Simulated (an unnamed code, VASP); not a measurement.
# InSn2SbH2 (H-SnSn-H chair under honeycomb InSb, AC): VASP beside the unnamed code, part 2 of 2

Wanted: the spread between two codes on one cell, functional and k mesh. Of the first pair: The structure shown is the start of the unnamed-code relaxation below; VASP solves that cell, so the two are compared at the walk's first step.

VASP 6.6.1 and the unnamed code.

So far: Set-up; the unnamed code: relaxation, PBEsol with D3(BJ).

## (3) VASP: single point, PBEsol with D3(BJ), start cell, pair 1

Level of this step: PBEsol with D3(BJ); plane waves and PAW (H, Sn_d, Sb, In_d) (VASP).

The same cell, functional, mesh and smearing now go to VASP, with its own data sets.

Lines of VASP's logs that name or quote its potential files are left out.

The input, INCAR:

```
SYSTEM = InSn2SbH2
PREC = Accurate
ENCUT = 400
EDIFF = 1E-06
NELM = 120
ISMEAR = -1
SIGMA = 0.05
LREAL = .FALSE.
ALGO = Normal
GGA = PS
IVDW = 12
NBANDS = 30
LORBIT = 11
LWAVE = .FALSE.
LCHARG = .FALSE.
ISIF = 2
LDIPOL = .TRUE.
IDIPOL = 3
DIPOL = 0.5 0.5 0.5
LVHAR = .TRUE.
LASPH = .TRUE.
GGA_COMPAT = .FALSE.
EFERMI = MIDGAP
NELMDL = -8
KPAR = 2
```

The input, POSCAR:

```
InSn2SbH2
1.0
    4.6185000000      0.0000000000      0.0000000000
   -2.3092500000      3.9997380000      0.0000000000
    0.0000000000      0.0000000000     46.4266670000
H Sn Sb In
2 2 1 1
Direct
    0.6666666666      0.3333333334      0.4167863267
    0.3333333333      0.6666666667      0.5099799001
    0.6666666666      0.3333333334      0.4534032133
    0.3333333333      0.6666666667      0.4733630135
    0.3333333333      0.6666666667      0.5670591645
    1.0000000000      0.0000000000      0.5832136733
```

The input, KPOINTS:

```
Automatic mesh
0
Gamma
12 12 1
0 0 0
```

The projector-augmented-wave data sets are H, Sn_d, Sb and In_d (PBE family, release 64).

Command:

```console
> mpirun -np 2 vasp_std
```

Numbers of over 12 decimals in the logs are rounded to 6 here.

Output:

```text
[banner, memory and clock lines left out]
running    2 mpi-ranks, on    1 nodes
 distrk:  each k-point on    1 cores,    2 groups
 distr:  one band on    1 cores,    1 groups

 POSCAR found type information on POSCAR H SnSbIn
 POSCAR found :  4 types and       6 ions
|                                                                             |
|               ----> ADVICE to this user running VASP <----                  |
|                                                                             |
|     You enforced a specific xc type in the INCAR file but a different       |
|     [... a line on the potential file left out ...]
|     I HOPE YOU KNOW WHAT YOU ARE DOING!                                     |
|                                                                             |

 LDA part: xc-table for (Slater+PW92), standard interpolation
 POSCAR, INCAR and KPOINTS ok, starting setup
 FFT: planning ... GRIDC
 FFT: planning ... GRID_SOFT
 FFT: planning ... GRID
 WAVECAR not read
 entering main loop
       N       E                     dE             d eps       ncg     rms          rms(c)
DAV:   1     0.310741908254E+03    0.31074E+03   -0.17384E+04  1508   0.958E+02
DAV:   2     0.432936832519E+01   -0.30641E+03   -0.30213E+03  1458   0.280E+02
DAV:   3    -0.207945386826E+02   -0.25124E+02   -0.24972E+02  1334   0.104E+02
DAV:   4    -0.217170654010E+02   -0.92253E+00   -0.92119E+00  1442   0.250E+01
DAV:   5    -0.217555530106E+02   -0.38488E-01   -0.38486E-01  1750   0.407E+00
DAV:   6    -0.217564913854E+02   -0.93837E-03   -0.93837E-03  1768   0.639E-01
DAV:   7    -0.217565138662E+02   -0.22481E-04   -0.22480E-04  1772   0.915E-02
DAV:   8    -0.217565147823E+02   -0.91610E-06   -0.91665E-06  1696   0.183E-02    0.639E+00
DAV:   9    -0.210858794919E+02    0.67064E+00   -0.60731E-01  1562   0.756E+00    0.353E+00
DAV:  10    -0.209103735782E+02    0.17551E+00   -0.77733E-01  1436   0.503E+00    0.714E-01
DAV:  11    -0.209087916303E+02    0.15819E-02   -0.10437E-01  1306   0.267E+00    0.459E-01
DAV:  12    -0.209102726164E+02   -0.14810E-02   -0.15788E-02  1434   0.592E-01    0.209E-01
DAV:  13    -0.209115962238E+02   -0.13236E-02   -0.27742E-03  1474   0.280E-01    0.105E-01
DAV:  14    -0.209121207333E+02   -0.52451E-03   -0.63348E-04  1352   0.132E-01    0.426E-02
[...]
DAV:  21    -0.209131984957E+02   -0.52007E-04   -0.15948E-06  1028   0.725E-03    0.741E-04
DAV:  22    -0.209132204810E+02   -0.21985E-04   -0.30702E-07   896   0.417E-03    0.581E-04
DAV:  23    -0.209132349076E+02   -0.14427E-04   -0.29143E-07   878   0.239E-03    0.346E-04
DAV:  24    -0.209132430097E+02   -0.81021E-05   -0.19328E-07   830   0.236E-03    0.192E-04
DAV:  25    -0.209132467384E+02   -0.37287E-05   -0.83575E-08   828   0.151E-03    0.132E-04
DAV:  26    -0.209132485293E+02   -0.17909E-05   -0.29959E-08   834   0.126E-03    0.979E-05
DAV:  27    -0.209132500202E+02   -0.14910E-05   -0.25698E-08   792   0.101E-03    0.623E-05
DAV:  28    -0.209132503715E+02   -0.35124E-06   -0.83321E-09   870   0.537E-04
   1 F= -.21685010E+02 E0= -.21684492E+02  d E =-.103599E-02
```

OUTCAR, selected parts (step 3):

```text
ion  position               nearest neighbor table
   1  0.667  0.333  0.417-   3 1.70
   2  0.333  0.667  0.510-   4 1.70
   3  0.667  0.333  0.453-   1 1.70   4 2.82   4 2.82   4 2.82
   4  0.333  0.667  0.473-   2 1.70   3 2.82   3 2.82   3 2.82
   5  0.333  0.667  0.567-   6 2.77   6 2.77   6 2.77
   6  0.000  0.000  0.583-   5 2.77   5 2.77   5 2.77

  LATTYP: Found a hexagonal cell.
 ALAT       =     4.6185000000
 C/A-ratio  =    10.0523258634

 Subroutine GETGRP returns: Found  6 space group operations
 (whereof  6 operations were pure point group operations)

The static configuration has the point symmetry C_3v.

 Found     19 irreducible k-points:

   k-points           NKPTS =     19   k-points in BZ     NKDIM =     19   number of bands    NBANDS=     30

   dimension x,y,z NGX =    30 NGY =   30 NGZ =  320
   dimension x,y,z NGXF=    60 NGYF=   60 NGZF=  640

   ENCUT  =  400.0 eV  29.40 Ry    5.42 a.u.   7.53  7.53 75.71*2*pi/ulx,y,z

   NELECT =      48.0000    total number of electrons

 k-points in reciprocal lattice and weights: Automatic mesh
   0.00000000  0.00000000  0.00000000       0.007
   0.08333333 -0.00000000  0.00000000       0.042
   0.16666667 -0.00000000  0.00000000       0.042
   0.25000000 -0.00000000  0.00000000       0.042
   0.33333333 -0.00000000  0.00000000       0.042
   0.41666667 -0.00000000  0.00000000       0.042
   0.50000000 -0.00000000  0.00000000       0.021
   0.08333333  0.08333333  0.00000000       0.042
   0.16666667  0.08333333  0.00000000       0.083
[...]
0.33333333  0.25000000  0.00000000       0.083
   0.33333333  0.33333333  0.00000000       0.014

 dipolmoment           0.000000      0.000000     -0.064442 electrons x Angstroem

 average (electrostatic) potential at core
       1 -38.8501       2 -39.0095       3-109.1560       4-109.1410       5 -94.9244
       6-104.0780

 E-fermi :  -2.7583

 k-point     1 :       0.0000    0.0000    0.0000
  band No.  band energies     occupation
    ...
     20      -4.9852      2.00000
     21      -3.4700      2.00000
     22      -3.4700      2.00000
     23      -2.8685      1.80142
     24      -2.8685      1.80142
     25      -2.7026      0.49405
     26      -2.1221      0.00001
     27      -0.4990      0.00000
     28       0.4664      0.00000
     29       0.4664      0.00000
    ...

 k-point     2 :       0.0833   -0.0000    0.0000
  band No.  band energies     occupation
    ...
     20      -5.0978      2.00000
     21      -4.0506      2.00000
     22      -3.6051      2.00000
     23      -3.5846      2.00000
     24      -2.9992      1.98398
     25      -2.0419      0.00000
     26      -1.4468      0.00000
     27      -0.4791      0.00000
     28       0.3410      0.00000
     29       0.5745      0.00000
    ...

 k-point     3 :       0.1667   -0.0000    0.0000
  band No.  band energies     occupation
    ...
     20      -5.5011      2.00000
     21      -4.6900      2.00000
     22      -4.2278      2.00000
     23      -3.8587      2.00000
     24      -3.3001      1.99996
     25      -1.4866      0.00000
     26      -0.9774      0.00000
     27      -0.4816      0.00000
     28       0.4743      0.00000
     29       0.7298      0.00000
    ...

 Edisp (eV)   -0.77176

  Total      -1.34482    -1.34482     1.05647    -0.00000     0.00000     0.00000
  in kB      -2.51232    -2.51232     1.97364    -0.00000     0.00000     0.00000
  external pressure =       -1.02 kB  Pullay stress =        0.00 kB

  energy-cutoff  :      400.00
  volume of cell :      857.63
      direct lattice vectors                 reciprocal lattice vectors
     4.618500000  0.000000000  0.000000000     0.216520515  0.125008188  0.000000000
    -2.309250000  3.999738000  0.000000000     0.000000000  0.250016376  0.000000000
     0.000000000  0.000000000 46.426667000     0.000000000  0.000000000  0.021539345

 POSITION                                       TOTAL-FORCE (eV/Angst)
 -----------------------------------------------------------------------------------
      2.30925      1.33325     19.35000         0.000000     -0.000000     -0.306420
     -0.00000      2.66649     23.67667         0.000000     -0.000000      0.465123
      2.30925      1.33325     21.05000        -0.000000     -0.000000      0.709975
     -0.00000      2.66649     21.97667        -0.000000     -0.000000     -0.924937
     -0.00000      2.66649     26.32667         0.000000      0.000000      0.025241
      0.00000      0.00000     27.07667        -0.000000      0.000000      0.031018
 -----------------------------------------------------------------------------------
    total drift:                                0.000001     -0.000005      0.001668

  FREE ENERGIE OF THE ION-ELECTRON SYSTEM (eV)
  ---------------------------------------------------
  free  energy   TOTEN  =       -21.6850095259 eV

  energy  without entropy=      -21.6839735318  energy(sigma->0) =      -21.68449153

 vacuum level on the upper side and lower side of the slab         1.213         1.844

 total charge
# of ion       s       p       d       tot
------------------------------------------
    1        0.511   0.010   0.000   0.521
    2        0.510   0.012   0.000   0.522
    3        1.122   1.307   9.984  12.413
    4        1.131   1.307   9.983  12.421
    5        1.173   1.268   0.017   2.458
    6        0.926   0.627   9.854  11.408
--------------------------------------------------
tot          5.374   4.531  29.838  39.743

[... 3 further parts left out ...]
```

## (4) Comparison

Known differences besides the potentials themselves: the unnamed code cuts the interaction across the vacuum, VASP repeats the sheet with a dipole correction (LDIPOL); the data sets hold 58 valence electrons in the unnamed code (on its default PAW (the set named soft_2) files) and 48 in VASP; the cutoff is 420 eV in the unnamed code and 400 eV in VASP; the unnamed code makes its cores anew for this functional, VASP keeps those of its PBE data sets. Total energies have different zeros and are not compared.

Forces (eV/Å; atoms numbered as in POSCAR):

```
atom       unnamed x, y, z          VASP x, y, z
  H1  0.000, 0.000, -0.323  0.000, 0.000, -0.306
  H2   0.000, 0.000, 0.480   0.000, 0.000, 0.465
 Sn3   0.000, 0.000, 0.731   0.000, 0.000, 0.710
 Sn4  0.000, 0.000, -0.943  0.000, 0.000, -0.925
 Sb5   0.000, 0.000, 0.032   0.000, 0.000, 0.025
 In6   0.000, 0.000, 0.024   0.000, 0.000, 0.031
```

The forces differ by 8.8 meV/Å r.m.s., which is 2.9 % of the r.m.s. force of 0.305 eV/Å (both taken over all components). Where the cell holds vacuum, a pressure given here is an average over it and none of the material.

## (5) the unnamed code: relaxation, PBEsol with D3(BJ)

This run makes the geometry at which the two programs are then compared.

The structure compared here is the end of the unnamed-code relaxation.

This is the run of step 2 again, met here at its other cell.

## (6) VASP: single point, PBEsol with D3(BJ), relaxed cell, pair 2

The same cell, functional, mesh and smearing now go to VASP, with its own data sets.

INCAR is that of step 3.

The input, POSCAR:

```
InSn2SbH2
1.0
    4.5840233623      0.0000000000      0.0000000000
   -2.2920116812      3.9698806833      0.0000000000
    0.0000000000      0.0000000000     46.4266666657
H Sn Sb In
2 2 1 1
Direct
    0.6666666666      0.3333333334      0.4166047311
    0.3333333333      0.6666666667      0.5095095695
    0.6666666666      0.3333333334      0.4537923954
    0.3333333333      0.6666666667      0.4719998949
    0.3333333333      0.6666666667      0.5675897479
    1.0000000000      0.0000000000      0.5843089455
```

KPOINTS is that of step 3.

Command:

```console
> mpirun -np 2 vasp_std
```

Output:

```text
[banner, memory and clock lines left out]
running    2 mpi-ranks, on    1 nodes
[...]
[... a notice as in an earlier step ...]

 LDA part: xc-table for (Slater+PW92), standard interpolation
 POSCAR, INCAR and KPOINTS ok, starting setup
[...]
entering main loop
       N       E                     dE             d eps       ncg     rms          rms(c)
DAV:   1     0.307907507328E+03    0.30791E+03   -0.17415E+04  1524   0.960E+02
DAV:   2     0.431382662080E+01   -0.30359E+03   -0.29962E+03  1456   0.280E+02
DAV:   3    -0.208103462879E+02   -0.25124E+02   -0.24986E+02  1358   0.105E+02
DAV:   4    -0.217372149150E+02   -0.92687E+00   -0.92592E+00  1428   0.249E+01
[...]
DAV:  26    -0.209488104733E+02   -0.20374E-05   -0.34324E-08   834   0.905E-04    0.959E-05
DAV:  27    -0.209488119747E+02   -0.15014E-05   -0.23275E-08   798   0.813E-04    0.458E-05
DAV:  28    -0.209488124991E+02   -0.52442E-06   -0.66026E-09   852   0.534E-04
   1 F= -.21726202E+02 E0= -.21726129E+02  d E =-.146418E-03
```

Parts of OUTCAR (step 6):

```text
 Edisp (eV)   -0.77739

  Total      -0.11584    -0.11584    -0.16679     0.00000     0.00000     0.00000
  in kB      -0.21967    -0.21967    -0.31629     0.00000     0.00000     0.00000
  external pressure =       -0.25 kB  Pullay stress =        0.00 kB

 POSITION                                       TOTAL-FORCE (eV/Angst)
 -----------------------------------------------------------------------------------
      2.29201      1.32329     19.34157        -0.000000      0.000000      0.013025
     -0.00000      2.64659     23.65483        -0.000000     -0.000000     -0.007634
      2.29201      1.32329     21.06807        -0.000000     -0.000000     -0.015970
     -0.00000      2.64659     21.91338         0.000000     -0.000000      0.011201
     -0.00000      2.64659     26.35130        -0.000000     -0.000000     -0.008890
      0.00000      0.00000     27.12752        -0.000000     -0.000000      0.008268
 -----------------------------------------------------------------------------------
    total drift:                                0.000000     -0.000000     -0.001612

  FREE ENERGIE OF THE ION-ELECTRON SYSTEM (eV)
  ---------------------------------------------------
  free  energy   TOTEN  =       -21.7262020508 eV

  energy  without entropy=      -21.7260556324  energy(sigma->0) =      -21.72612884

[... 1 part as in an earlier step ...]

[... 2 further parts left out ...]
[key lines of the parts left out:]
E-fermi :  -2.7420
```

## (7) Comparison

What differs besides the data sets and the points named for the pairs above, as far as they apply: the data sets hold 58 valence electrons in the unnamed code (on its default PAW (the set named soft_2) files) and 48 in VASP. Total energies have different zeros and are not compared.

The two programs side by side:

| quantity | unnamed code | VASP | difference |
| --- | --- | --- | --- |
| gap on the k mesh (eV) | 0.450 | 0.441 | +0.008 |

The largest component of a force difference here is 16 meV/Å. A gap on the mesh is an upper bound, since the band edges may lie between its points. Where the cell holds vacuum, a pressure given here is an average over it and none of the material.

## (8) Outcome

```json
{
  "r.m.s. force difference (single point, PBEsol with D3(BJ), start cell, pair 1)": "2.9 % of the r.m.s. force",
  "difference in gap on the k mesh (single point, PBEsol with D3(BJ), relaxed cell, pair 2)": "0.0085 eV",
  "r.m.s. force difference (single point, PBEsol with D3(BJ), relaxed cell, pair 2)": "6.5 meV/Å"
}
```

The r.m.s. force difference is 2.9 % of the r.m.s. force (single point, PBEsol with D3(BJ), start cell, pair 1), at about the 3 % picked in this series as the mark of a large difference. The data sets hold unlike numbers of valence electrons (58 in the unnamed code and 48 in VASP), so part of the differences may come from the potentials. How closely two codes agree says nothing of how well the functional describes the real material.

[Lines on the potential files, build, host, timing and source positions are cut from VASP's logs without a mark.]

[Logs are printed without paths, hosts, clocks, repeated set-up lines and the standing remarks that a program may print on its own settings, such as how far it seeks lower states.]

[Hosts, paths, dates, database ids (printed as entryN), source tags and the programs' standing remarks are cut or masked in the printed files.]

[VASP runs that did not converge can be left out without a line of their own.]
